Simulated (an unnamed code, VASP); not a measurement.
# HfTe2: VASP beside the unnamed code

Wanted: the spread between two codes on one cell, functional and k mesh. The cell is taken from a series of runs on this material, whose earlier steps may have relaxed, scaled, displaced or heated it; both programs get it as it stands.

Method: plane waves, with VASP 6.6.1 beside it; PBEsol, in the unnamed code.

## 1. Starting point

The cell holds 3 atoms: 1 Hf and 2 Te. Cell: a = 3.919 Å, b = 3.919 Å, c = 30.424 Å, α = 90.0°, β = 90.0°, γ = 120.0°. Vacuum lies along c.

Coordinates:

```xyz
3
Lattice="3.9191 0.0000 0.0000 -1.9595 3.3940 0.0000 0.0000 0.0000 30.4240" Properties=species:S:1:pos:R:3
Hf    0.0000    0.0000   10.0000
Te    0.0000    2.2627   11.7630
Te    1.9595    1.1313    8.2370
```

## 2. VASP: zone-centre phonons, PBEsol

Second derivatives magnify differences that forces hide, and they need a tight electronic threshold.

Lines of VASP's logs that name or quote its potential files are left out.

File INCAR:

```
SYSTEM = HfTe2
PREC = Accurate
ENCUT = 500
EDIFF = 1E-08
NELM = 120
ISMEAR = 1
SIGMA = 0.2
LREAL = .FALSE.
ALGO = Normal
GGA = PS
NBANDS = 17
LASPH = .TRUE.
LORBIT = 11
LWAVE = .FALSE.
LCHARG = .FALSE.
ISIF = 2
IBRION = 8
GGA_COMPAT = .FALSE.
NELMDL = -8
KPAR = 2
```

File POSCAR:

```
HfTe2
1.0
    3.9190872172      0.0000000000      0.0000000000
   -1.9595436086      3.3940290898      0.0000000000
    0.0000000000      0.0000000000     30.4240000000
Hf Te
1 2
Direct
    0.0000000000      0.0000000000      0.3286878780
    0.3333333333      0.6666666667      0.3866347795
    0.6666666667      0.3333333333      0.2707409765
```

File KPOINTS:

```
Automatic mesh
0
Gamma
12 12 1
0 0 0
```

Potentials, in the order of the species: Hf_pv and Te (PBE family, release 64).

Run with:

```sh
> mpirun -np 2 vasp_std
```

Numbers of over 12 decimals in the logs are rounded to 6 here.

What it wrote:

```text
[banner, memory and clock lines left out]
running    2 mpi-ranks, on    1 nodes
 distrk:  each k-point on    1 cores,    2 groups
 distr:  one band on    1 cores,    1 groups

 POSCAR found type information on POSCAR HfTe
 POSCAR found :  2 types and       3 ions
|                                                                             |
|               ----> ADVICE to this user running VASP <----                  |
|                                                                             |
|     You enforced a specific xc type in the INCAR file but a different       |
|     [... a line on the potential file left out ...]
|     I HOPE YOU KNOW WHAT YOU ARE DOING!                                     |
|                                                                             |

 LDA part: xc-table for (Slater+PW92), standard interpolation
 POSCAR, INCAR and KPOINTS ok, starting setup
 FFT: planning ... GRIDC
 FFT: planning ... GRID_SOFT
 FFT: planning ... GRID
 WAVECAR not read
 entering main loop
       N       E                     dE             d eps       ncg     rms          rms(c)
DAV:   1     0.950247550088E+02    0.95025E+02   -0.84981E+03   806   0.865E+02
DAV:   2    -0.108554428978E+02   -0.10588E+03   -0.10362E+03   840   0.148E+02
DAV:   3    -0.205642266813E+02   -0.97088E+01   -0.96748E+01   953   0.450E+01
DAV:   4    -0.208241073120E+02   -0.25988E+00   -0.25959E+00  1010   0.814E+00
DAV:   5    -0.208272040575E+02   -0.30967E-02   -0.30961E-02  1058   0.948E-01
DAV:   6    -0.208272749687E+02   -0.70911E-04   -0.70909E-04  1036   0.981E-02
DAV:   7    -0.208272763525E+02   -0.13838E-05   -0.13839E-05  1059   0.154E-02
DAV:   8    -0.208272763884E+02   -0.35905E-07   -0.35865E-07  1068   0.191E-03    0.441E+01
DAV:   9    -0.199920821258E+02    0.83519E+00   -0.27353E+00   707   0.712E+00    0.310E+01
DAV:  10    -0.199256406182E+02    0.66442E-01   -0.15402E+00   821   0.630E+00    0.913E+00
DAV:  11    -0.198646423397E+02    0.60998E-01   -0.26915E-01   792   0.250E+00    0.846E-01
DAV:  12    -0.198622600299E+02    0.23823E-02   -0.28663E-02   901   0.848E-01    0.791E-01
DAV:  13    -0.198617699607E+02    0.49007E-03   -0.51169E-03   878   0.352E-01    0.293E-01
DAV:  14    -0.198617929925E+02   -0.23032E-04   -0.44421E-04   843   0.106E-01    0.142E-01
[...]
DAV:  23    -0.198624550447E+02   -0.82864E-05   -0.16257E-07   786   0.930E-04    0.496E-04
DAV:  24    -0.198624594421E+02   -0.43974E-05   -0.10859E-07   776   0.667E-04    0.415E-04
DAV:  25    -0.198624626170E+02   -0.31748E-05   -0.84372E-08   779   0.679E-04    0.359E-04
DAV:  26    -0.198624629164E+02   -0.29942E-06   -0.30151E-09   757   0.173E-04    0.431E-04
DAV:  27    -0.198624632763E+02   -0.35988E-06   -0.22573E-09   606   0.166E-04    0.620E-05
DAV:  28    -0.198624633252E+02   -0.48892E-07    0.30873E-10   715   0.608E-05    0.102E-04
DAV:  29    -0.198624633487E+02   -0.23502E-07    0.60415E-10   570   0.340E-05    0.451E-05
DAV:  30    -0.198624633579E+02   -0.92766E-08    0.67832E-10   559   0.172E-05
   1 F= -.19862463E+02 E0= -.19861115E+02  d E =-.404550E-02
 Linear response reoptimize wavefunctions to high precision
DAV:   1    -0.198624633621E+02   -0.41082E-08    0.67360E-10   590   0.117E-05
DAV:   2    -0.198624633620E+02    0.39108E-10    0.69896E-10   442   0.427E-06
 Linear response DOF=           4
 Linear response progress:
  Degree of freedom:   1/  4
       N       E                     dE             d eps       ncg     rms          rms(c)
RMM:   1    -0.215805258845E+00   -0.21581E+00    0.47849E+00  1596   0.132E+01
RMM:   2    -0.224807810752E+00   -0.90026E-02   -0.40231E-02  2255   0.127E+00    0.437E-01
RMM:   3    -0.224421856572E+00    0.38595E-03   -0.22726E-03  3125   0.231E-01    0.132E-01
RMM:   4    -0.224123558008E+00    0.29830E-03   -0.20218E-04  3167   0.686E-02    0.113E-01
RMM:   5    -0.223782564410E+00    0.34099E-03   -0.45648E-05  2949   0.421E-02    0.102E-02
RMM:   6    -0.223749568800E+00    0.32996E-04   -0.53564E-06  3418   0.128E-02    0.263E-03
RMM:   7    -0.223756815268E+00   -0.72465E-05    0.11182E-07  3144   0.430E-03    0.411E-03
RMM:   8    -0.223756350721E+00    0.46455E-06    0.13504E-07  3426   0.151E-03    0.229E-03
RMM:   9    -0.223755496034E+00    0.85469E-06   -0.19846E-08  3358   0.653E-04    0.994E-04
RMM:  10    -0.223755411591E+00    0.84443E-07    0.10631E-07  3457   0.285E-04    0.286E-04
RMM:  11    -0.223755418698E+00   -0.71062E-08    0.11682E-07  3583   0.132E-04    0.238E-04
RMM:  12    -0.223755398502E+00    0.20196E-07    0.54415E-08  3358   0.755E-05    0.154E-04
RMM:  13    -0.223755356368E+00    0.42134E-07    0.21612E-08  3337   0.438E-05    0.237E-04
RMM:  14    -0.223755332725E+00    0.23642E-07    0.11726E-08  3619   0.274E-05    0.215E-04
RMM:  15    -0.223755309064E+00    0.23662E-07    0.73766E-09  3481   0.192E-05    0.176E-04
RMM:  16    -0.223755251788E+00    0.57276E-07    0.63113E-09  3444   0.184E-05    0.906E-05
RMM:  17    -0.223755224212E+00    0.27577E-07   -0.44005E-09  3644   0.135E-05    0.557E-05
RMM:  18    -0.223755210212E+00    0.13999E-07    0.18442E-09  3411   0.106E-05    0.383E-05
RMM:  19    -0.223755193397E+00    0.16815E-07    0.58766E-10  3385   0.995E-06    0.123E-05
RMM:  20    -0.223755188768E+00    0.46290E-08    0.19715E-09  2472   0.860E-06    0.273E-06
 first order change of Fermi-energy   0.53341E-04
 force on displaced ion       1 direction 1 :  -3.732   0.000   0.000
 Linear response progress:
  Degree of freedom:   2/  4
       N       E                     dE             d eps       ncg     rms          rms(c)
RMM:   1    -0.258907877849E+00   -0.25891E+00    0.51541E+00   717   0.134E+01
RMM:   2    -0.268573874205E+00   -0.96660E-02   -0.40706E-02   992   0.125E+00    0.438E-01
RMM:   3    -0.267701755182E+00    0.87212E-03   -0.25640E-03  1361   0.269E-01    0.193E-01
RMM:   4    -0.267372894021E+00    0.32886E-03   -0.29370E-04  1435   0.841E-02    0.149E-01
RMM:   5    -0.266978806802E+00    0.39409E-03   -0.10067E-04  1301   0.543E-02    0.251E-02
RMM:   6    -0.266931215519E+00    0.47591E-04   -0.21984E-05  1454   0.210E-02    0.102E-02
RMM:   7    -0.266941586685E+00   -0.10371E-04   -0.77935E-06  1429   0.794E-03    0.654E-03
RMM:   8    -0.266959168830E+00   -0.17582E-04    0.57744E-06  1422   0.621E-03    0.182E-03
RMM:   9    -0.266958664866E+00    0.50396E-06    0.47423E-06  1386   0.282E-03    0.115E-03
RMM:  10    -0.266957110079E+00    0.15548E-05    0.44449E-06  1320   0.213E-03    0.953E-04
RMM:  11    -0.266957671961E+00   -0.56188E-06    0.16991E-06  1444   0.113E-03    0.532E-04
RMM:  12    -0.266957322323E+00    0.34964E-06    0.17485E-06  1345   0.676E-04    0.292E-04
RMM:  13    -0.266956683570E+00    0.63875E-06    0.17128E-06  1330   0.527E-04    0.151E-04
RMM:  14    -0.266956610721E+00    0.72849E-07    0.12204E-06  1330   0.329E-04    0.189E-04
RMM:  15    -0.266956664901E+00   -0.54180E-07    0.66868E-07  1374   0.210E-04    0.985E-05
RMM:  16    -0.266956682459E+00   -0.17558E-07    0.47441E-07  1389   0.148E-04    0.409E-05
RMM:  17    -0.266956669610E+00    0.12850E-07    0.18954E-07  1389   0.103E-04    0.754E-05
RMM:  18    -0.266956662526E+00    0.70835E-08    0.14021E-07  1426   0.604E-05    0.425E-05
RMM:  19    -0.266956636486E+00    0.26040E-07    0.10511E-07  1412   0.440E-05    0.215E-05
RMM:  20    -0.266956620697E+00    0.15789E-07    0.74950E-08  1464   0.300E-05    0.802E-06
RMM:  21    -0.266956615560E+00    0.51368E-08    0.59800E-08  1369   0.199E-05    0.319E-06
 first order change of Fermi-energy   0.81237E-03
 force on displaced ion       1 direction 3 :   0.000  -0.000 -12.386
 Linear response progress:
  Degree of freedom:   3/  4
       N       E                     dE             d eps       ncg     rms          rms(c)
RMM:   1    -0.430756255784E-01   -0.43076E-01    0.47609E-02  6154   0.102E+00
RMM:   2    -0.438132010628E-01   -0.73758E-03   -0.23298E-03  4781   0.250E-01    0.280E-01
RMM:   3    -0.439185798262E-01   -0.10538E-03   -0.28642E-04  4444   0.912E-02    0.175E-01
RMM:   4    -0.441150313464E-01   -0.19645E-03   -0.90555E-05  4408   0.523E-02    0.125E-02
RMM:   5    -0.441023114137E-01    0.12720E-04   -0.56633E-06  4644   0.136E-02    0.697E-03
RMM:   6    -0.440886669365E-01    0.13644E-04   -0.90731E-07  4639   0.544E-03    0.284E-03
RMM:   7    -0.440878005862E-01    0.86635E-06   -0.83821E-08  5009   0.158E-03    0.211E-03
RMM:   8    -0.440864169104E-01    0.13837E-05    0.49544E-09  4691   0.552E-04    0.623E-04
RMM:   9    -0.440867795360E-01   -0.36263E-06   -0.20253E-08  4932   0.199E-04    0.325E-04
RMM:  10    -0.440867986323E-01   -0.19096E-07    0.89399E-09  4879   0.753E-05    0.752E-05
RMM:  11    -0.440867799861E-01    0.18646E-07    0.15997E-09  5056   0.263E-05    0.301E-05
RMM:  12    -0.440867518690E-01    0.28117E-07    0.14336E-09  4651   0.134E-05    0.386E-06
RMM:  13    -0.440867491024E-01    0.27666E-08   -0.25953E-09  5056   0.736E-06    0.112E-06
 first order change of Fermi-energy   0.21280E-03
 force on displaced ion       2 direction 1 :  -3.336   0.000   0.001
 Linear response progress:
  Degree of freedom:   4/  4
       N       E                     dE             d eps       ncg     rms          rms(c)
RMM:   1    -0.778512198812E-01   -0.77851E-01    0.66820E-02  1569   0.107E+00
RMM:   2    -0.778960583705E-01   -0.44838E-04   -0.24034E-03  1224   0.251E-01    0.433E-01
RMM:   3    -0.778080196318E-01    0.88039E-04   -0.40587E-04  1132   0.998E-02    0.246E-01
RMM:   4    -0.778443514037E-01   -0.36332E-04   -0.81005E-05  1129   0.455E-02    0.571E-02
RMM:   5    -0.778452904909E-01   -0.93909E-06   -0.15516E-05  1118   0.202E-02    0.131E-02
RMM:   6    -0.778319724492E-01    0.13318E-04   -0.16973E-06  1143   0.702E-03    0.764E-03
RMM:   7    -0.778246499111E-01    0.73225E-05   -0.50844E-07  1201   0.326E-03    0.303E-03
RMM:   8    -0.778303454340E-01   -0.56955E-05   -0.99252E-08  1159   0.165E-03    0.268E-03
RMM:   9    -0.778313414838E-01   -0.99605E-06   -0.80236E-09  1218   0.584E-04    0.947E-04
RMM:  10    -0.778307725491E-01    0.56893E-06   -0.16907E-08  1170   0.363E-04    0.578E-04
RMM:  11    -0.778317159681E-01   -0.94342E-06   -0.19193E-08  1211   0.265E-04    0.183E-04
RMM:  12    -0.778318945076E-01   -0.17854E-06   -0.72313E-11  1191   0.819E-05    0.120E-04
RMM:  13    -0.778326357673E-01   -0.74126E-06   -0.12522E-08  1243   0.254E-04    0.261E-04
RMM:  14    -0.778326616809E-01   -0.25914E-07    0.28831E-09  1240   0.543E-05    0.150E-04
RMM:  15    -0.778327129053E-01   -0.51224E-07    0.11273E-08  1258   0.700E-05    0.179E-05
RMM:  16    -0.778327347710E-01   -0.21866E-07    0.25027E-08  1249   0.213E-05    0.402E-05
RMM:  17    -0.778327274424E-01    0.73286E-08    0.22172E-08  1208   0.320E-05    0.129E-05
 first order change of Fermi-energy   0.15616E+00
 force on displaced ion       2 direction 3 :  -0.000   0.000  -7.676
 Linear response finished
```

OUTCAR, selected parts (step 2):

```text
ion  position               nearest neighbor table
   1  0.000  0.000  0.329-   3 2.87   2 2.87   3 2.87   2 2.87   3 2.87   2 2.87
   2  0.333  0.667  0.387-   1 2.87   1 2.87   1 2.87
   3  0.667  0.333  0.271-   1 2.87   1 2.87   1 2.87

  LATTYP: Found a hexagonal cell.
 ALAT       =     3.9190872172
 C/A-ratio  =     7.7630321332

 Subroutine GETGRP returns: Found 12 space group operations
 (whereof  6 operations were pure point group operations)

The static configuration has the point symmetry C_3v.
 The point group associated with its full space group is D_3d.

 Found     19 irreducible k-points:

   k-points           NKPTS =     19   k-points in BZ     NKDIM =     19   number of bands    NBANDS=     17

   dimension x,y,z NGX =    30 NGY =   30 NGZ =  224
   dimension x,y,z NGXF=    60 NGYF=   60 NGZF=  448

   ENCUT  =  500.0 eV  36.75 Ry    6.06 a.u.   7.15  7.15 55.47*2*pi/ulx,y,z

   NELECT =      22.0000    total number of electrons

 k-points in reciprocal lattice and weights: Automatic mesh
   0.00000000  0.00000000  0.00000000       0.007
   0.08333333  0.00000000  0.00000000       0.042
   0.16666667 -0.00000000  0.00000000       0.042
   0.25000000 -0.00000000  0.00000000       0.042
   0.33333333 -0.00000000  0.00000000       0.042
   0.41666667  0.00000000  0.00000000       0.042
   0.50000000 -0.00000000  0.00000000       0.021
   0.08333333  0.08333333  0.00000000       0.042
   0.16666667  0.08333333  0.00000000       0.083
[...]
0.33333333  0.25000000  0.00000000       0.083
   0.33333333  0.33333333  0.00000000       0.014

 average (electrostatic) potential at core
       1 -45.4957       2 -96.2695       3 -96.2695

  Total       -0.4793386     -0.4793386     -0.0525821     -0.0000000     -0.0000000      0.0000000
  in kB       -1.8977378     -1.8977378     -0.2081766     -0.0000000     -0.0000000      0.0000000
  external PRESSURE =      -1.3345507 kB  Pullay stress =       0.0000000 kB

  energy-cutoff  :      500.00
  volume of cell :      404.68
      direct lattice vectors                 reciprocal lattice vectors
     3.919087217  0.000000000  0.000000000     0.255161456  0.147317535  0.000000000
    -1.959543609  3.394029090  0.000000000     0.000000000  0.294635070  0.000000000
     0.000000000  0.000000000 30.424000000     0.000000000  0.000000000  0.032868788

 POSITION                                       TOTAL-FORCE (eV/Angst)
 -----------------------------------------------------------------------------------
      0.00000      0.00000     10.00000         0.000000      0.000000      0.000000
     -0.00000      2.26269     11.76298         0.000000      0.000000     -0.012781
      1.95954      1.13134      8.23702        -0.000000     -0.000000      0.012781
 -----------------------------------------------------------------------------------
    total drift:                                0.000000      0.000000      0.000018

 Eigenvectors and eigenvalues of the dynamical matrix
 ----------------------------------------------------

   1 f  =    5.369522 THz    33.737701 2PiTHz  179.107972 cm-1    22.206548 meV
             X         Y         Z           dx          dy          dz
      0.000000  0.000000 10.000000    -0.000000   -0.000000   -0.766972
     -0.000000  2.262686 11.762977    -0.000000   -0.000000    0.453737
      1.959544  1.131343  8.237023     0.000000    0.000000    0.453737

   2 f  =    4.187218 THz    26.309067 2PiTHz  139.670562 cm-1    17.316935 meV
             X         Y         Z           dx          dy          dz
      0.000000  0.000000 10.000000    -0.000000   -0.000000    0.000000
     -0.000000  2.262686 11.762977    -0.000000   -0.000000    0.707107
      1.959544  1.131343  8.237023     0.000000    0.000000   -0.707107

   3 f  =    3.034059 THz    19.063553 2PiTHz  101.205303 cm-1    12.547853 meV
             X         Y         Z           dx          dy          dz
      0.000000  0.000000 10.000000    -0.000000   -0.000000   -0.000000
     -0.000000  2.262686 11.762977    -0.000007   -0.707107   -0.000000
      1.959544  1.131343  8.237023     0.000007    0.707107   -0.000000

   4 f  =    3.034059 THz    19.063553 2PiTHz  101.205303 cm-1    12.547853 meV
             X         Y         Z           dx          dy          dz
      0.000000  0.000000 10.000000    -0.000000   -0.000000    0.000000
     -0.000000  2.262686 11.762977    -0.707107    0.000007    0.000000
      1.959544  1.131343  8.237023     0.707107   -0.000007    0.000000

   5 f  =    2.946546 THz    18.513697 2PiTHz   98.286209 cm-1    12.185931 meV
             X         Y         Z           dx          dy          dz
      0.000000  0.000000 10.000000    -0.000008   -0.767174   -0.000000
     -0.000000  2.262686 11.762977     0.000005    0.453566   -0.000000
      1.959544  1.131343  8.237023     0.000005    0.453566   -0.000000

   6 f  =    2.946546 THz    18.513697 2PiTHz   98.286209 cm-1    12.185931 meV
             X         Y         Z           dx          dy          dz
      0.000000  0.000000 10.000000     0.767174   -0.000008    0.000000
     -0.000000  2.262686 11.762977    -0.453566    0.000005   -0.000000
      1.959544  1.131343  8.237023    -0.453566    0.000005   -0.000000

   7 f/i=    0.000349 THz     0.002195 2PiTHz    0.011651 cm-1     0.001445 meV
             X         Y         Z           dx          dy          dz
      0.000000  0.000000 10.000000    -0.629871   -0.121273   -0.000000
     -0.000000  2.262686 11.762977    -0.532690   -0.102562   -0.000000
      1.959544  1.131343  8.237023    -0.532690   -0.102562   -0.000000

   8 f/i=    0.000349 THz     0.002195 2PiTHz    0.011651 cm-1     0.001445 meV
             X         Y         Z           dx          dy          dz
      0.000000  0.000000 10.000000     0.121273   -0.629871    0.000000
     -0.000000  2.262686 11.762977     0.102562   -0.532690    0.000000
      1.959544  1.131343  8.237023     0.102562   -0.532690    0.000000

   9 f/i=    0.001052 THz     0.006607 2PiTHz    0.035075 cm-1     0.004349 meV
             X         Y         Z           dx          dy          dz
      0.000000  0.000000 10.000000    -0.000000    0.000000    0.641681
     -0.000000  2.262686 11.762977    -0.000000    0.000000    0.542331
      1.959544  1.131343  8.237023    -0.000000    0.000000    0.542331

 ELASTIC MODULI CONTR FROM IONIC RELAXATION (kBar)
 Direction    XX          YY          ZZ          XY          YZ          ZX
 --------------------------------------------------------------------------------
 XX         -82.8543    -51.3376   -122.9888      0.0000     43.8296     -0.0000
 YY         -51.3376    -82.8543   -122.9888     -0.0000    -43.8296      0.0000
 ZZ        -122.9888   -122.9888   -225.4420     -0.0000      0.0000      0.0000
 XY           0.0000     -0.0000     -0.0000    -15.7584     -0.0000     39.2835
 YZ          43.8296    -43.8296      0.0000     -0.0000   -121.9058      0.0000
 ZX          -0.0000      0.0000      0.0000     39.2835      0.0000    -97.9287
 --------------------------------------------------------------------------------
```

Harder data sets than Hf_pv exist (the GW ones), and pressures, volumes and forces can shift noticeably with them.

(Continued in part 2 of 2.)

[Lines on the potential files, build, host, timing and source positions are cut from VASP's logs without a mark.]

[Logs are printed without paths, hosts, clocks, repeated set-up lines and the standing remarks that a program may print on its own settings, such as how far it seeks lower states.]

[Hosts, paths, dates, database ids (printed as entryN), source tags and the programs' standing remarks are cut or masked in the printed files.]

[VASP runs that did not converge can be left out without a line of their own.]
